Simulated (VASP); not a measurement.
Computed with SCAN meta-GGA, VASP's PBE PAW potentials (set 64) (plane waves; VASP 6.6.1).

The input files of a VASP run:

File KPOINTS:
```
Automatic mesh
0
Gamma
1 1 1
0 0 0
```

### INCAR
```
SYSTEM = Sr atom
PREC = Normal
ENCUT = 520
EDIFF = 1E-6
NELM = 200
ALGO = All
LREAL = .FALSE.
LASPH = .TRUE.
ISMEAR = 0
SIGMA = 0.01
METAGGA = SCAN
LMIXTAU = .TRUE.
LMAXMIX = 4
ISPIN = 2
MAGMOM = 0
LORBIT = 10
LWAVE = .FALSE.
LCHARG = .FALSE.
ISYM = 0
NUPDOWN = 0
```

### POSCAR
```
Sr atom
26.0
  0.4615384615   0.0000000000   0.0000000000
  0.0000000000   0.4807692308   0.0000000000
  0.0000000000   0.0000000000   0.5000000000
Sr
1
direct
  0.0000000000   0.0000000000   0.0000000000
```

POTCAR, in this order: Sr_sv (PBE.64 set). Program: vasp_gam. Read from the step before: WAVECAR.

What VASP printed:

OSZICAR:
```
       N       E                     dE             d eps       ncg     rms           ort
SDA:   1    -0.204440168408E+02   -0.20444E+02    0.00000E+00     9   0.518E-01   0.000E+00
CGA:   2    -0.204648458940E+02   -0.20829E-01   -0.21098E-01     9   0.165E-01  -0.108E-02
CGA:   3    -0.204675048368E+02   -0.26589E-02   -0.26786E-02     9   0.353E-02   0.404E-03
CGA:   4    -0.204680760114E+02   -0.57117E-03   -0.57785E-03     9   0.150E-02   0.162E-03
CGA:   5    -0.204684112068E+02   -0.33520E-03   -0.33506E-03     9   0.863E-03   0.270E-04
CGA:   6    -0.204686777009E+02   -0.26649E-03   -0.27132E-03     9   0.599E-03  -0.483E-04
CGA:   7    -0.204688069052E+02   -0.12920E-03   -0.12949E-03     9   0.247E-03  -0.253E-04
CGA:   8    -0.204688550605E+02   -0.48155E-04   -0.47695E-04     9   0.581E-04  -0.146E-04
SDA:   9    -0.204688706113E+02   -0.15551E-04   -0.16663E-04     9   0.257E-04  -0.162E-04
CGA:  10    -0.204688756850E+02   -0.50737E-05   -0.50612E-05     9   0.699E-05  -0.468E-07
CGA:  11    -0.204688781924E+02   -0.25074E-05   -0.28511E-05     9   0.520E-05  -0.130E-05
CGA:  12    -0.204688797699E+02   -0.15775E-05   -0.17385E-05     9   0.325E-05  -0.811E-06
SDA:  13    -0.204688807336E+02   -0.96370E-06   -0.11652E-05     9   0.190E-05  -0.128E-05
 trl  14    -0.204688793680E+02    0.13656E-05   -0.98631E-06     9   0.190E-05  -0.483E-05
   1 F= -.20468879E+02 E0= -.20468879E+02  d E =-.966011E-21  mag=     0.0000
```

File OUTCAR:
```
------------------------ aborting loop because EDIFF is reached ----------------------------------------
  FORCE on cell =-STRESS in cart. coord.  units (eV):
  Direction    XX          YY          ZZ          XY          YZ          ZX
  --------------------------------------------------------------------------------------
  Total       -0.0416045     -0.0261621     -0.0162303     -0.0000109      0.0000069     -0.0000072
  in kB       -0.0341834     -0.0214955     -0.0133353     -0.0000089      0.0000057     -0.0000059
  external PRESSURE =      -0.0230047 kB  Pullay stress =       0.0000000 kB
  volume of cell :     1950.00
      direct lattice vectors                 reciprocal lattice vectors
    12.000000000  0.000000000  0.000000000     0.083333333  0.000000000  0.000000000
     0.000000000 12.500000000  0.000000000     0.000000000  0.080000000  0.000000000
     0.000000000  0.000000000 13.000000000     0.000000000  0.000000000  0.076923077
 POSITION                                       TOTAL-FORCE (eV/Angst)
 -----------------------------------------------------------------------------------
      0.00000      0.00000      0.00000        -0.000063     -0.000033     -0.000141
 -----------------------------------------------------------------------------------
    total drift:                               -0.000063     -0.000033     -0.000141
  FREE ENERGIE OF THE ION-ELECTRON SYSTEM (eV)
  ---------------------------------------------------
  free  energy   TOTEN  =       -20.4688793680 eV

  energy  without entropy=      -20.4688793680  energy(sigma->0) =      -20.46887937

 total charge

# of ion       s       p       d       tot
------------------------------------------
    1        2.135   5.680   0.000   7.815

 magnetization (x)

# of ion       s       p       d       tot
------------------------------------------
    1        0.000  -0.000  -0.000  -0.000
```
(Selected blocks of OUTCAR.)

**OUTCAR**
```
 val. band max:       -3.4189082970   @ k =   0.0000   0.0000   0.0000

 cond. band min:      -1.0157812408   @ k =   0.0000   0.0000   0.0000


 Fermi energy:        -3.3525655357

 spin component 1

 k-point     1 :       0.0000    0.0000    0.0000
  band No.  band energies     occupation
      1     -42.3247      1.00000
      2     -23.5430      1.00000
      3     -23.5424      1.00000
      4     -23.5422      1.00000
      5      -3.4189      1.00000
      6      -1.0158      0.00000
      7      -1.0038      0.00000
      8      -0.9956      0.00000
      9      -0.9057      0.00000

 Fermi energy:        -3.3525655357

 spin component 2

 k-point     1 :       0.0000    0.0000    0.0000
  band No.  band energies     occupation
      1     -42.3247      1.00000
      2     -23.5430      1.00000
      3     -23.5424      1.00000
      4     -23.5422      1.00000
      5      -3.4189      1.00000
      6      -1.0154      0.00000
      7      -0.9981      0.00000
      8      -0.9746      0.00000
      9      -0.9033      0.00000
```

The atom is in its closed-shell 5s² singlet ground state.

The cell is a free atom in a box.
